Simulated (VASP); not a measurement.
Output of a VASP run:

**OSZICAR**
```
       N       E                     dE             d eps       ncg     rms          rms(c)
DAV:   1     0.275575693963E+03    0.27558E+03   -0.25482E+04   416   0.874E+02
DAV:   2    -0.664719856706E+02   -0.34205E+03   -0.32762E+03   496   0.208E+02
DAV:   3    -0.832633619037E+02   -0.16791E+02   -0.16496E+02   480   0.442E+01
DAV:   4    -0.835347387295E+02   -0.27138E+00   -0.26852E+00   512   0.584E+00
DAV:   5    -0.835402584175E+02   -0.55197E-02   -0.55150E-02   484   0.790E-01    0.254E+01
DAV:   6    -0.804070633881E+02    0.31332E+01   -0.16135E+01   448   0.231E+01    0.100E+01
DAV:   7    -0.798601897256E+02    0.54687E+00   -0.23936E+00   444   0.895E+00    0.577E+00
DAV:   8    -0.797065203721E+02    0.15367E+00   -0.21359E-01   464   0.173E+00    0.110E+00
DAV:   9    -0.796922186207E+02    0.14302E-01   -0.33057E-02   484   0.108E+00    0.321E-01
DAV:  10    -0.796923058606E+02   -0.87240E-04   -0.32149E-03   464   0.226E-01    0.973E-02
DAV:  11    -0.796922553834E+02    0.50477E-04   -0.39584E-04   468   0.113E-01    0.169E-02
DAV:  12    -0.796922468172E+02    0.85662E-05   -0.43413E-05   480   0.362E-02    0.400E-03
DAV:  13    -0.796922469897E+02   -0.17244E-06   -0.24091E-06   316   0.539E-03
   1 F= -.79692247E+02 E0= -.79692247E+02  d E =-.656255E-23
       N       E                     dE             ncg
       N       E                     dE             ncg
       N       E                     dE             ncg
       N       E                     dE             ncg
       N       E                     dE             ncg
       N       E                     dE             ncg
       N       E                     dE             ncg
       N       E                     dE             ncg
       N       E                     dE             ncg
       N       E                     dE             ncg
       N       E                     dE             ncg
       N       E                     dE             ncg
       N       E                     dE             ncg
       N       E                     dE             ncg
```

File OUTCAR:
```
------------------------ aborting loop because EDIFF is reached ----------------------------------------
  FORCE on cell =-STRESS in cart. coord.  units (eV):
  Direction    XX          YY          ZZ          XY          YZ          ZX
  --------------------------------------------------------------------------------------
  Total        7.9293118      7.9293118      7.9293118     -0.0000000      0.0000000      0.0000000
  in kB       62.4761693     62.4761693     62.4761693     -0.0000000      0.0000000      0.0000000
  external PRESSURE =      62.4761693 kB  Pullay stress =       0.0000000 kB
  volume of cell :      203.34
      direct lattice vectors                 reciprocal lattice vectors
     5.880450000  0.000000000  0.000000000     0.170055013  0.000000000  0.000000000
     0.000000000  5.880450000  0.000000000     0.000000000  0.170055013  0.000000000
     0.000000000  0.000000000  5.880450000     0.000000000  0.000000000  0.170055013
  FREE ENERGIE OF THE ION-ELECTRON SYSTEM (eV)
  ---------------------------------------------------
  free  energy   TOTEN  =       -79.6922469897 eV

  energy  without entropy=      -79.6922469897  energy(sigma->0) =      -79.69224699
```
(Selected blocks of OUTCAR.)

### POSCAR
```
PtAs2
1
    5.8804500000     0.0000000000     0.0000000000
    0.0000000000     5.8804500000     0.0000000000
    0.0000000000     0.0000000000     5.8804500000
As Pt
8 4
Direct
  0.6170000000   0.8830000000   0.1170000000
  0.1170000000   0.6170000000   0.8830000000
  0.6170000000   0.6170000000   0.6170000000
  0.3830000000   0.3830000000   0.3830000000
  0.8830000000   0.1170000000   0.6170000000
  0.8830000000   0.3830000000   0.1170000000
  0.1170000000   0.8830000000   0.3830000000
  0.3830000000   0.1170000000   0.8830000000
  0.0000000000   0.5000000000   0.5000000000
  0.5000000000   0.0000000000   0.5000000000
  0.0000000000   0.0000000000   0.0000000000
  0.5000000000   0.5000000000   0.0000000000
```

Problem. Reconstruct the remaining input files.

Solution. One answer among several that fit: the input of the run itself, LDA (Ceperley-Alder, Perdew-Zunger), plane waves, VASP's LDA PAW potentials (set 64).

KPOINTS:
```
K-points
0
gamma
 3 3 3
```

INCAR:
```
# general
SYSTEM  = PtAs2
PREC    = Accurate
ENCUT   = 300   # plane-wave cut-off (eV)
LREAL   = .FALSE.
LASPH   = .TRUE.   # aspherical one-centre terms
NBANDS  = 52

# electronic loop
EDIFF   = 1E-6
NELM    = 100
ALGO    = Normal   # blocked Davidson
LMAXMIX = 6   # l cut-off of mixed one-centre charges

# smearing
ISMEAR  = 0   # Gaussian
SIGMA   = 0.02   # width (eV)

# ions
ISIF    = 2

# output
LWAVE   = .FALSE.
LCHARG  = .FALSE.
```

KPOINTS_OPT:
```
k-points along high-symmetry lines
8
Line-mode
Reciprocal
  0.000000   0.000000   0.000000 ! GAMMA
  0.000000   0.500000   0.000000 ! X

  0.000000   0.500000   0.000000 ! X
  0.500000   0.500000   0.000000 ! M

  0.500000   0.500000   0.000000 ! M
  0.000000   0.000000   0.000000 ! GAMMA

  0.000000   0.000000   0.000000 ! GAMMA
  0.500000   0.500000   0.500000 ! R

  0.500000   0.500000   0.500000 ! R
  0.000000   0.500000   0.000000 ! X

  0.500000   0.500000   0.500000 ! R
  0.500000   0.500000   0.000000 ! M

  0.500000   0.500000   0.000000 ! M
  0.500000   0.000000   0.000000 ! X_1
```

POTCAR, in this order: As Pt (LDA.64 set). Program: vasp_std.

At this cut-off the stress carries a Pulay error, which pulls relaxed volumes low.

The structure is a typed PtAs2 crystal. The cell was not relaxed at this level. The run is one of a series of settings (NBANDS = 52 against the base run), some of them coarse on purpose.
